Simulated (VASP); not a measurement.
Write the native input for VASP 6.6.1 that does the following.

| Property | Result |
| --- | --- |
| Task | single point |
| Functional | PBE |
| Dispersion | D3(BJ) |
| Potentials or basis | VASP PAW PBE potentials, release 64 (Ta_pv, O, S) |
| Cutoff | 520 eV |
| k mesh | 15 × 15 × 1 |
| Occupations | gaussian, width 0.1 eV |
| Spin | no spin polarisation |
| Dipole correction | yes |
| Further INCAR settings | ALGO = Fast; EDIFF = 1e-06; NBANDS = 18 |

The structure of TaSO lies in POSCAR:

```
TaSO
1.0
    3.1978944995      0.0000000000      0.0000000000
   -1.5989472497      2.7694578752      0.0000000000
    0.0000000000      0.0000000000     32.0000000000
Ta O S
1 1 1
Direct
    0.0000000000      0.0000000000      0.5060839566
    0.3333333333      0.6666666667      0.5379461316
    0.6666666667      0.3333333333      0.4559699119
```

The cell was built by a generator and needn't be a form met in nature.

The input as run:

INCAR

```
SYSTEM = TaSO
  PREC = Accurate
  ENCUT = 520
  EDIFF = 1E-6
  ISMEAR = 0
  SIGMA = 0.1
  LREAL = .False.
  LASPH = .True.
  NELM = 100
  ALGO = Fast
  ISIF = 2
  LWAVE = .False.
  LCHARG = .True.
  LDIPOL = .True.
  IDIPOL = 3
  DIPOL = 0.5 0.5 0.500
  GGA = PE
  IVDW = 12
  LELF = .True.
  LVHAR = .True.
  LVACPOTAV = .True.
  NBANDS = 18
```

KPOINTS

```
regular mesh
0
Gamma
  15 15 1
  0 0 0
```

Potentials or basis: VASP PAW PBE potentials, release 64 (Ta_pv, O, S).

Launch:

```bash
$ cat potpaw_PBE.64/Ta_pv/POTCAR potpaw_PBE.64/O/POTCAR potpaw_PBE.64/S/POTCAR > POTCAR
$ mpirun -np 1 vasp_std > vasp.out
```

Results of the run:

| Quantity | Value |
| --- | --- |
| Largest force | 0.201 eV/Å |
| Band gap on the k mesh | none (metal or under the smearing width) |
| Dispersion energy per atom | -0.210 eV |
| Work function of the upper face | 4.91 eV |
| Work function of the lower face | 4.73 eV |

Caveat: an odd number of electrons without spin polarisation forces a metal; a magnetic or distorted state may lie lower.

It took 120 s on 1 thread of Intel(R) Xeon(R) 6975P-C (Granite Rapids) (shared host), peak memory 0.47 GiB.
